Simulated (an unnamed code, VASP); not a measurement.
Hf2BeCl in VASP and in the unnamed code

```xyz
4
Lattice="3.4580 0.0000 0.0000 -1.7290 2.9947 0.0000 0.0000 0.0000 7.1349" Properties=species:S:1:pos:R:3 pbc="T T T"
Hf    0.0000    0.0000    5.4694
Hf    0.0000    0.0000    1.6656
Be    0.0000    1.9965    3.5675
Cl    0.0000    1.9965    0.0000
```

Alike in both runs: task relaxation of cell and atoms; functional PBE; k mesh 6 × 6 × 4; occupations gaussian, width 0.1 eV; no spin polarisation.

```csv
,VASP,unnamed code
version,VASP 6.6.1,unnamed code
potentials or method,"VASP PAW PBE potentials, release 64 (Hf_pv, Be, Cl)","scalar-relativistic, plane waves, PAW"
plane-wave cutoff (eV),600,420
valence electrons in the cell,29,61
```

|  | VASP | unnamed code | unnamed code less VASP |
| --- | --- | --- | --- |
| gap on the k mesh at the Fermi level, each at its own relaxed structure (eV) | none | none | - |
| relaxed volume (Å³/atom) | 17.64 | 17.73 | +0.086 |
| relaxed cell length with the largest relative difference (Å) | 7.885 | 7.845 | -0.0400 |
| energy change over the relaxation (meV/atom) | -171 | -172 | -1.3 |

A gap of «none» marks a metal or a gap that the smearing closes. The two sets of potentials don't hold the same shells in valence.

Caveats: an odd number of electrons without spin polarisation forces a metal; a magnetic or distorted state may lie lower. Spin-orbit coupling is left out, which matters for the levels of Hf.

How long it took:

|  | VASP | unnamed code |
| --- | --- | --- |
| wall time | not given | 43 s |
| run on | 1 core | 1 thread |
| processor | Intel Xeon Platinum 8375C (Ice Lake) | Intel Xeon Platinum 8375C (Ice Lake) |
| launch command | `mpirun -np 1 vasp_std > vasp.out` | `dft run input.yaml --threads 1 --pin off --max-ram 2048MiB --backend cpu --events-out ev --progress --plain --runs-dir out` |

Each time is that of a single run on a host shared with other jobs, which can slow it. The unnamed code's time covers its whole relaxation, of 7 steps. The unnamed code was a development build.
